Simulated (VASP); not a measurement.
Method: PBE GGA, VASP's PBE PAW potentials (set 64) (plane waves; VASP).

Gaps are without spin-orbit coupling.

**Question.** Order these relaxed crystals by band gap, smallest first: Si, Fd-3m (227); BaF2, Fm-3m (225); Be2C, Fm-3m (225); CaSe, Fm-3m (225).

**Answer.** Si, Fd-3m (227) (0.61 eV), Be2C, Fm-3m (225) (1.16 eV), CaSe, Fm-3m (225) (2.08 eV), BaF2, Fm-3m (225) (6.57 eV)
